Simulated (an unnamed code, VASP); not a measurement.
# Ta26Co (S11(332) boundary in bcc Ta with Co (substitutional)) in two plane-wave programs, part 2 of 3

Aim: how closely do two programs agree when they are given the same cell, functional and k mesh? Of the first pair: The structure shown is the start of the unnamed-code relaxation below; VASP solves that cell, so the two are compared at the walk's first step.

VASP 6.6.1 and the unnamed code.

So far: Set-up; the unnamed code: relaxation, PBE.

### Step 3. VASP: single point, PBE, start cell, pair 1

Level of this step: PBE, zero-moment start; plane waves and PAW (Ta_pv, Co) (VASP).

The same cell, functional, mesh and smearing now go to VASP, with its own data sets.

Lines of VASP's logs that name or quote its potential files are left out.

Contents of INCAR:

```
SYSTEM = Ta26Co
PREC = Accurate
ENCUT = 520
EDIFF = 1E-06
NELM = 200
ISMEAR = -1
SIGMA = 0.1
LREAL = .FALSE.
ALGO = Normal
GGA = PE
NBANDS = 171
ISPIN = 2
MAGMOM = -0 -0 0 -0 0 0 -0 0 0 0 0 -0 -0 -0 0 0 0 0 -0 -0 -0 -0 0 -0 -0 -0 -0
LASPH = .TRUE.
LMAXMIX = 4
LORBIT = 11
LWAVE = .FALSE.
LCHARG = .FALSE.
ISIF = 2
GGA_COMPAT = .FALSE.
```

Contents of POSCAR:

```
Ta26Co
1.0
    4.6705251426      0.0000000000      0.0000000000
    0.0000000000      5.4766761838      0.0000000000
    0.0000000000      0.0000000000     30.0109202606
Ta Co
26 1
Direct
    0.0000000000      0.2727272802      0.1666060206
    0.5000000918      0.9999999664      0.1900677470
    0.0000000000      0.7272726863      0.2135294734
    0.5000000918      0.4545454061      0.2369911998
    0.0000000000      0.1818181259      0.2604529595
    0.5000000918      0.9090909948      0.2839146859
    0.0000000000      0.6363637146      0.3073764123
    0.5000000918      0.3636364344      0.3308381387
    0.0000000000      0.0909091543      0.3542998651
    0.5000000918      0.8181818405      0.3777615915
    0.0000000000      0.5454545603      0.4012233512
    0.5000000918      0.2727272802      0.4246850776
    0.0000000000      0.5454545603      0.4950702568
    0.5000000918      0.8181818405      0.5185319832
    0.0000000000      0.0909091543      0.5419937429
    0.5000000918      0.3636364344      0.5654554693
    0.0000000000      0.6363637146      0.5889171957
    0.5000000918      0.9090909948      0.6123789221
    0.0000000000      0.1818181259      0.6358406485
    0.5000000918      0.4545454061      0.6593023749
    0.0000000000      0.7272726863      0.6827641013
    0.5000000918      0.9999999664      0.7062258610
    0.0000000000      0.2727272802      0.7296875874
    0.5000000918      0.5454545603      0.7531493138
    0.0000000000      0.8181818405      0.7766110402
    0.5000000918      0.0909091543      0.8000727666
    0.0000000000      0.0000000000      0.4481468040
```

Contents of KPOINTS:

```
Automatic mesh
0
Gamma
5 5 1
0 0 0
```

The projector-augmented-wave data sets are Ta_pv and Co (PBE family, release 64).

Command:

```
export OMP_NUM_THREADS=3
mpirun -np 1 vasp_std
```

Numbers of over 12 decimals in the logs are rounded to 6 here.

The program printed:

```text
[banner, memory and clock lines left out]
running    1 mpi-ranks, on    1 nodes
 distrk:  each k-point on    1 cores,    1 groups
 distr:  one band on    1 cores,    1 groups
 Offloading initialized ...    1 GPUs detected
 POSCAR found type information on POSCAR TaCo
 POSCAR found :  2 types and      27 ions
|                                                                             |
|               ----> ADVICE to this user running VASP <----                  |
|                                                                             |
|     You have a (more or less) 'large supercell' and for larger cells it     |
|     might be more efficient to use real-space projection operators.         |
|     Therefore, try LREAL= Auto in the INCAR file.                           |
|     Mind: For very accurate calculation, you might also keep the            |
|     reciprocal projection scheme (i.e. LREAL=.FALSE.).                      |
|                                                                             |

 LDA part: xc-table for (Slater+PW92), standard interpolation
 POSCAR, INCAR and KPOINTS ok, starting setup
 FFT: planning ... GRIDC
 FFT: planning ... GRID_SOFT
 FFT: planning ... GRID
 WAVECAR not read
 entering main loop
       N       E                     dE             d eps       ncg     rms          rms(c)
DAV:   1     0.310628542711E+04    0.31063E+04   -0.16453E+05  6492   0.168E+03
DAV:   2    -0.119456190980E+03   -0.32257E+04   -0.31431E+04  6573   0.498E+02
DAV:   3    -0.316437005678E+03   -0.19698E+03   -0.18558E+03  8159   0.103E+02
DAV:   4    -0.329147275742E+03   -0.12710E+02   -0.12079E+02  8088   0.210E+01
DAV:   5    -0.329870905807E+03   -0.72363E+00   -0.71115E+00  8488   0.478E+00    0.728E+01
DAV:   6    -0.464808044052E+03   -0.13494E+03   -0.84784E+02  9408   0.143E+02    0.164E+02
DAV:   7    -0.481705577390E+03   -0.16898E+02   -0.14870E+03  9084   0.517E+01    0.882E+01
DAV:   8    -0.541323746397E+03   -0.59618E+02   -0.36202E+03  9400   0.577E+01    0.809E+01
DAV:   9    -0.516875048439E+03    0.24449E+02   -0.35453E+03  9233   0.698E+01    0.772E+01
DAV:  10    -0.301567654163E+03    0.21531E+03   -0.21354E+03  9047   0.587E+01    0.342E+01
DAV:  11    -0.329803388632E+03   -0.28236E+02   -0.61306E+02  8904   0.558E+01    0.422E+01
DAV:  12    -0.311828863018E+03    0.17975E+02   -0.23617E+02  8920   0.442E+01    0.270E+01
DAV:  13    -0.310135810891E+03    0.16931E+01   -0.62567E+01  8528   0.146E+01    0.246E+01
DAV:  14    -0.309624380543E+03    0.51143E+00   -0.38936E+00  8120   0.606E+00    0.240E+01
[...]
DAV:  34    -0.301887002815E+03    0.21946E-06   -0.33132E-05  7416   0.306E-02    0.199E-02
DAV:  35    -0.301887012009E+03   -0.91945E-05   -0.48978E-06  5632   0.837E-03    0.232E-02
DAV:  36    -0.301887007967E+03    0.40424E-05   -0.39573E-06  5080   0.894E-03    0.304E-02
DAV:  37    -0.301887001533E+03    0.64344E-05   -0.12650E-05  6496   0.173E-02    0.285E-02
DAV:  38    -0.301886999106E+03    0.24269E-05   -0.32655E-05  7048   0.269E-02    0.434E-02
DAV:  39    -0.301887009174E+03   -0.10069E-04   -0.57414E-05  6776   0.321E-02    0.441E-02
DAV:  40    -0.301887010883E+03   -0.17083E-05   -0.20189E-05  6312   0.164E-02    0.406E-02
DAV:  41    -0.301887010077E+03    0.80572E-06   -0.98290E-06  5528   0.107E-02
   1 F= -.30188701E+03 E0= -.30127831E+03  d E =-.121740E+01  mag=     0.0174
```

Hardware: 1 × NVIDIA H100 80GB HBM3 (shared with other runs) with 1 MPI rank × 3 threads of AMD EPYC 7R13 (Zen 3), shared host.

Parts of OUTCAR (step 3):

```text
ion  position               nearest neighbor table
   1  0.000  0.273  0.167-   3 2.86   2 2.86   5 2.86   2 2.86   4 3.30   4 3.30   3 3.30
   2  0.500  1.000  0.190-   3 2.86   1 2.86   4 2.86   6 2.86   3 2.86   1 2.86   4 3.30   5 3.30
                             5 3.30
   3  0.000  0.727  0.214-   1 2.86   2 2.86   4 2.86   7 2.86   5 2.86   2 2.86   4 2.86   1 3.30
                             6 3.30   5 3.30   6 3.30
   4  0.500  0.455  0.237-   3 2.86   2 2.86   5 2.86   8 2.86   3 2.86   5 2.86   6 2.86   1 3.30
                             6 3.30   1 3.30   2 3.30   7 3.30   7 3.30
   5  0.000  0.182  0.260-   6 2.86   9 2.86   4 2.86   6 2.86   3 2.86   1 2.86   7 2.86   4 2.86
                             7 3.30   8 3.30   2 3.30   8 3.30   3 3.30   2 3.30
   6  0.500  0.909  0.284-   5 2.86  10 2.86   7 2.86   8 2.86   5 2.86   2 2.86   7 2.86   4 2.86
                             9 3.30   4 3.30   8 3.30   9 3.30   3 3.30   3 3.30
   7  0.000  0.636  0.307-   6 2.86   8 2.86   9 2.86   3 2.86   6 2.86   8 2.86  11 2.86   5 2.86
                             5 3.30  10 3.30  10 3.30   9 3.30   4 3.30   4 3.30
   8  0.500  0.364  0.331-  10 2.86   9 2.86   7 2.86   6 2.86   4 2.86   9 2.86   7 2.86  12 2.86
                             5 3.30   6 3.30  11 3.30  10 3.30   5 3.30  11 3.30
   9  0.000  0.091  0.354-   5 2.86   8 2.86  10 2.86   7 2.86  11 2.86   8 2.86  27 2.86  10 2.86
                             6 3.30   7 3.30  12 3.30   6 3.30  11 3.30  12 3.30
  10  0.500  0.818  0.378-   6 2.86   8 2.86   9 2.86  11 2.86  12 2.86   9 2.86  11 2.86   7 3.30
                             7 3.30  27 3.30   8 3.30  12 3.30  27 3.30
  11  0.000  0.545  0.401-  13 2.82  12 2.86  27 2.86  10 2.86   9 2.86  12 2.86   7 2.86  10 2.86
                            27 3.30   8 3.30   9 3.30   8 3.30
  12  0.500  0.273  0.425-  11 2.86  27 2.86  10 2.86  11 2.86  27 2.86   8 2.86   9 3.30  10 3.30
                             9 3.30  13 3.49  13 3.49
  13  0.000  0.545  0.495-  11 2.82  14 2.86  27 2.86  15 2.86  14 2.86  17 2.86  27 3.30  16 3.30
                            15 3.30  16 3.30  12 3.49  12 3.49
  14  0.500  0.818  0.519-  13 2.86  15 2.86  16 2.86  13 2.86  18 2.86  15 2.86  27 3.30  17 3.30
                            27 3.30  16 3.30  17 3.30
  15  0.000  0.091  0.542-  19 2.86  16 2.86  17 2.86  14 2.86  13 2.86  16 2.86  27 2.86  14 2.86
                            18 3.30  17 3.30  18 3.30  13 3.30
  16  0.500  0.364  0.565-  20 2.86  15 2.86  17 2.86  18 2.86  14 2.86  15 2.86  17 2.86  19 3.30
                            18 3.30  13 3.30  19 3.30  14 3.30  13 3.30
  17  0.000  0.636  0.589-  21 2.86  18 2.86  16 2.86  15 2.86  16 2.86  18 2.86  13 2.86  19 2.86
                            19 3.30  20 3.30  15 3.30  14 3.30  20 3.30  14 3.30
  18  0.500  0.909  0.612-  19 2.86  17 2.86  16 2.86  19 2.86  22 2.86  17 2.86  14 2.86  20 2.86
                            20 3.30  15 3.30  21 3.30  16 3.30  15 3.30  21 3.30
  19  0.000  0.182  0.636-  18 2.86  15 2.86  20 2.86  21 2.86  18 2.86  20 2.86  23 2.86  17 2.86
                            17 3.30  16 3.30  21 3.30  22 3.30  16 3.30  22 3.30
  20  0.500  0.455  0.659-  16 2.86  21 2.86  19 2.86  22 2.86  21 2.86  19 2.86  24 2.86  18 2.86
                            18 3.30  17 3.30  23 3.30  17 3.30  22 3.30  23 3.30
  21  0.000  0.727  0.683-  17 2.86  20 2.86  19 2.86  22 2.86  23 2.86  20 2.86  25 2.86  22 2.86
                            18 3.30  19 3.30  24 3.30  18 3.30  23 3.30  24 3.30
  22  0.500  1.000  0.706-  26 2.86  24 2.86  23 2.86  21 2.86  18 2.86  20 2.86  23 2.86  21 2.86
                            25 3.30  25 3.30  19 3.30  24 3.30  20 3.30  19 3.30
  23  0.000  0.273  0.730-  24 2.86  22 2.86  25 2.86  21 2.86  24 2.86  19 2.86  22 2.86  26 3.30
                            26 3.30  25 3.30  20 3.30  21 3.30  20 3.30
  24  0.500  0.545  0.753-  26 2.86  22 2.86  23 2.86  25 2.86  23 2.86  25 2.86  20 2.86  21 3.30
                            22 3.30  26 3.30  21 3.30
  25  0.000  0.818  0.777-  24 2.86  26 2.86  23 2.86  24 2.86  21 2.86  26 2.86  22 3.30  22 3.30
                            23 3.30
  26  0.500  0.091  0.800-  22 2.86  24 2.86  25 2.86  25 2.86  23 3.30  23 3.30  24 3.30
  27  0.000  0.000  0.448-  12 2.86  11 2.86  13 2.86  12 2.86   9 2.86  15 2.86  14 3.30  11 3.30
                            13 3.30  14 3.30  10 3.30  10 3.30

  LATTYP: Found a simple orthorhombic cell.
 ALAT       =     4.6705251426
 B/A-ratio  =     1.1726039399
 C/A-ratio  =     6.4255986949

 Subroutine GETGRP returns: Found  2 space group operations
 (whereof  2 operations were pure point group operations)

The static configuration has the point symmetry C_1h.

 Found      9 irreducible k-points:

   k-points           NKPTS =      9   k-points in BZ     NKDIM =      9   number of bands    NBANDS=    171

   dimension x,y,z NGX =    36 NGY =   42 NGZ =  224
   dimension x,y,z NGXF=    72 NGYF=   84 NGZF=  448

[...]
148       2.3297      0.36234
    149       2.3839      0.24847
    150       2.4330      0.16826
    151       2.5138      0.08270
    ...

 k-point     5 :       0.2000    0.2000    0.0000
  band No.  band energies     occupation
    ...
    143       2.0571      0.89669
    144       2.1301      0.80708
    145       2.1609      0.75463
    146       2.1901      0.69666
    147       2.2643      0.52233
    148       2.3202      0.38472
    149       2.3563      0.30352
    150       2.3815      0.25290
    151       2.4259      0.17852
    152       2.4755      0.11678
    ...

 k-point     6 :       0.4000    0.2000    0.0000
  band No.  band energies     occupation
    ...
    144       2.0187      0.92728
    145       2.0856      0.86717
    146       2.1181      0.82509
    147       2.2021      0.67073
    148       2.2231      0.62277
    149       2.3419      0.33481
    150       2.3727      0.27001
    151       2.4473      0.14919
    152       2.4880      0.10456
    153       2.5764      0.04603
    ...

 spin component 2
 k-point     1 :       0.0000    0.0000    0.0000
  band No.  band energies     occupation
    ...
    144       1.9942      0.94214
    145       2.0576      0.89626
    146       2.1392      0.79258
    147       2.1669      0.74333
    148       2.2653      0.51992
    149       2.2809      0.48090
    150       2.3144      0.39851
    151       2.5637      0.05192
    152       2.5663      0.05065
    153       2.5968      0.03786
    ...

 k-point     2 :       0.2000    0.0000    0.0000
  band No.  band energies     occupation
    ...
    142       2.1044      0.84394
    143       2.1289      0.80899
    144       2.1561      0.76342
    145       2.1956      0.68493
    146       2.2451      0.56996
    147       2.3199      0.38532
    148       2.3489      0.31940
    149       2.3876      0.24159
    150       2.4503      0.14547
    151       2.5477      0.06041
    ...

 k-point     3 :       0.4000    0.0000    0.0000
  band No.  band energies     occupation
    ...
    143       2.0941      0.85712
    144       2.1472      0.77914
    145       2.1889      0.69924
    146       2.2580      0.53799
    147       2.2730      0.50051
    148       2.2789      0.48574
    149       2.3118      0.40468
    150       2.3705      0.27429
    151       2.4095      0.20374
    152       2.4706      0.12193
    ...

 k-point     4 :       0.0000    0.2000    0.0000
  band No.  band energies     occupation
    ...
    142       1.9411      0.96515
    143       2.0167      0.92859
    144       2.0914      0.86034
    145       2.1241      0.81625
    146       2.1742      0.72911
    147       2.2918      0.45373
    148       2.3306      0.36046
    149       2.3844      0.24761
    150       2.4345      0.16622
    151       2.5138      0.08277
    ...

  Total      -18.6920981    -18.7496949    -24.5469484      0.0000000      0.2623459      0.0000000
  in kB      -39.0127481    -39.1329599    -51.2325533      0.0000000      0.5475488      0.0000000
  external PRESSURE =     -43.1260871 kB  Pullay stress =       0.0000000 kB

  energy-cutoff  :      520.00
  volume of cell :      767.65
      direct lattice vectors                 reciprocal lattice vectors
     4.670525143  0.000000000  0.000000000     0.214108686  0.000000000  0.000000000
     0.000000000  5.476676184  0.000000000     0.000000000  0.182592501  0.000000000
     0.000000000  0.000000000 30.010920261     0.000000000  0.000000000  0.033321204

 POSITION                                       TOTAL-FORCE (eV/Angst)
 -----------------------------------------------------------------------------------
      0.00000      1.49364      5.00000         0.000000     -0.260117      1.842508
      2.33526      5.47668      5.70411         0.000000     -0.115071      0.444589
      0.00000      3.98304      6.40822         0.000000      0.553573     -0.341977
      2.33526      2.48940      7.11232         0.000000     -0.395579     -1.123184
      0.00000      0.99576      7.81643         0.000000      0.170904     -0.647146
      2.33526      4.97880      8.52054         0.000000      0.229340     -0.283697
      0.00000      3.48516      9.22465         0.000000     -0.064955     -0.019125
      2.33526      1.99152      9.92876         0.000000     -0.221499      0.439118
      0.00000      0.49788     10.63286         0.000000      0.060209      0.790470
      2.33526      4.48092     11.33697         0.000000     -0.190188      0.949731
      0.00000      2.98728     12.04108         0.000000      0.379249     -0.018707
      2.33526      1.49364     12.74519         0.000000     -0.507009      1.416608
      0.00000      2.98728     14.85751         0.000000      0.192583     -0.232769
      2.33526      4.48092     15.56162         0.000000      0.535962     -1.087164
      0.00000      0.49788     16.26573         0.000000     -0.753972     -0.907806
      2.33526      1.99152     16.96984         0.000000      0.268356     -0.709686
      0.00000      3.48516     17.67395         0.000000     -0.022775     -0.594741
      2.33526      4.97880     18.37806         0.000000     -0.064361     -0.095481
      0.00000      0.99576     19.08216         0.000000      0.039043     -0.041140
      2.33526      2.48940     19.78627         0.000000     -0.130632      0.207565
      0.00000      3.98304     20.49038         0.000000      0.211077      0.316291
      2.33526      5.47668     21.19449         0.000000      0.207375      0.747914
      0.00000      1.49364     21.89860         0.000000     -0.480835      1.086262
      2.33526      2.98728     22.60270         0.000000      0.553478      0.300849
      0.00000      4.48092     23.30681         0.000000     -0.105008     -0.374644
      2.33526      0.49788     24.01092         0.000000     -0.257142     -1.857777
      0.00000      0.00000     13.44930         0.000000      0.167995     -0.206862
 -----------------------------------------------------------------------------------
    total drift:                               -0.001388     -0.000052     -0.003327

  FREE ENERGIE OF THE ION-ELECTRON SYSTEM (eV)
  ---------------------------------------------------
  free  energy   TOTEN  =      -301.8870100769 eV

  energy  without entropy=     -300.6696120929  energy(sigma->0) =     -301.27831108

 total charge
# of ion       s       p       d       tot
------------------------------------------
    1        0.384   6.016   2.346   8.746
    2        0.383   6.079   2.384   8.846
    3        0.380   6.122   2.385   8.887
    4        0.366   6.158   2.331   8.854
    5        0.369   6.178   2.363   8.910
    6        0.367   6.175   2.382   8.924
    7        0.370   6.177   2.372   8.918
    8        0.369   6.182   2.367   8.918
    9        0.365   6.171   2.331   8.867
   10        0.365   6.134   2.361   8.860
   11        0.382   6.132   2.393   8.907
   12        0.355   6.106   2.218   8.680
   13        0.369   6.111   2.284   8.764
   14        0.368   6.109   2.319   8.796
   15        0.377   6.138   2.377   8.892
   16        0.366   6.158   2.341   8.865
   17        0.369   6.174   2.370   8.914
   18        0.368   6.177   2.382   8.927
   19        0.372   6.175   2.379   8.926
   20        0.372   6.175   2.379   8.926
   21        0.368   6.174   2.385   8.928
   22        0.368   6.178   2.363   8.909
   23        0.366   6.157   2.330   8.854
   24        0.381   6.121   2.386   8.888
   25        0.383   6.078   2.384   8.846
   26        0.385   6.017   2.341   8.743
   27        0.406   0.333   7.219   7.958
--------------------------------------------------
tot         10.071 159.909  68.474 238.454

 magnetization (x)
# of ion       s       p       d       tot
------------------------------------------
    1       -0.000  -0.000  -0.000  -0.001
    2       -0.000  -0.000  -0.000  -0.000
    3       -0.000  -0.000  -0.000  -0.000
    4       -0.000  -0.000  -0.000  -0.000
    5       -0.000  -0.000  -0.000  -0.000
    6       -0.000  -0.000   0.000   0.000
    7        0.000   0.000   0.000   0.000
    8        0.000   0.000   0.000   0.000
    9        0.000   0.000   0.000   0.000
   10       -0.000   0.000   0.000   0.000
   11        0.000   0.000   0.000   0.000
   12        0.000   0.000   0.000   0.000
   13        0.000   0.000   0.000   0.000
   14        0.000   0.000   0.000   0.000
   15        0.000   0.000   0.000   0.000
   16       -0.000   0.000   0.000   0.000
   17        0.000   0.000   0.000   0.000
   18        0.000   0.000   0.000   0.000
   19        0.000   0.000   0.000   0.000
   20        0.000   0.000   0.000   0.000
   21        0.000   0.000   0.000   0.000
   22       -0.000   0.000   0.000   0.000
   23        0.000  -0.000   0.000   0.000
   24        0.000   0.000   0.000   0.000
   25        0.000   0.000   0.001   0.002
   26        0.000   0.000   0.002   0.003
   27       -0.000   0.000  -0.003  -0.003
--------------------------------------------------
tot          0.000   0.001   0.003   0.004

[... 2 further parts left out ...]
```

This run allows spin, but its moments start at zero, where symmetry between the spins tends to hold them, although Co can carry a moment. Its electron count is odd, so without a moment it is a metal by construction.

### Step 4. Differences

Known differences besides the potentials themselves: the data sets hold 355 valence electrons in the unnamed code (on its PAW soft_1 files) and 295 in VASP; the cutoff is 420 eV in the unnamed code and 520 eV in VASP. Total energies have different zeros and are not compared.

Forces on 8 of the 27 atoms, those with the largest forces and the largest differences (eV/Å; atoms numbered as in POSCAR):

| atom | unnamed code x, y, z | VASP x, y, z |
| --- | --- | --- |
| Ta1 | 0.000, -0.261, 1.842 | 0.000, -0.260, 1.843 |
| Ta4 | 0.000, -0.394, -1.114 | 0.000, -0.396, -1.123 |
| Ta12 | 0.000, -0.472, 1.419 | 0.000, -0.507, 1.417 |
| Ta14 | 0.000, 0.537, -1.108 | 0.000, 0.536, -1.087 |
| Ta15 | 0.000, -0.760, -0.885 | 0.000, -0.754, -0.908 |
| Ta23 | 0.000, -0.478, 1.082 | 0.000, -0.481, 1.086 |
| Ta26 | 0.000, -0.257, -1.859 | 0.000, -0.257, -1.858 |
| Co27 | 0.000, 0.186, -0.187 | 0.000, 0.168, -0.207 |

The forces differ by 7.8 meV/Å r.m.s., which is 1.5 % of the r.m.s. force of 0.504 eV/Å (both taken over all components). VASP's last cycles still show a density residual of 4e-03, so its state may not be settled. Moments aren't recorded for both runs of this pair, so they may hold unlike magnetic states.

### Step 5. The unnamed code: relaxation, PBE

This run makes the geometry at which the two programs are then compared.

The structure compared here is the end of the unnamed-code relaxation.

This is the run of step 2 again, met here at its other cell.

[end of part 2 of 3]

[Lines on the potential files, build, host, timing and source positions are cut from VASP's logs without a mark.]

[Logs are printed without paths, hosts, clocks, repeated set-up lines and the standing remarks that a program may print on its own settings, such as how far it seeks lower states.]

[Hosts, paths, dates, database ids (printed as entryN), source tags and the programs' standing remarks are cut or masked in the printed files.]

[VASP runs that did not converge can be left out without a line of their own.]
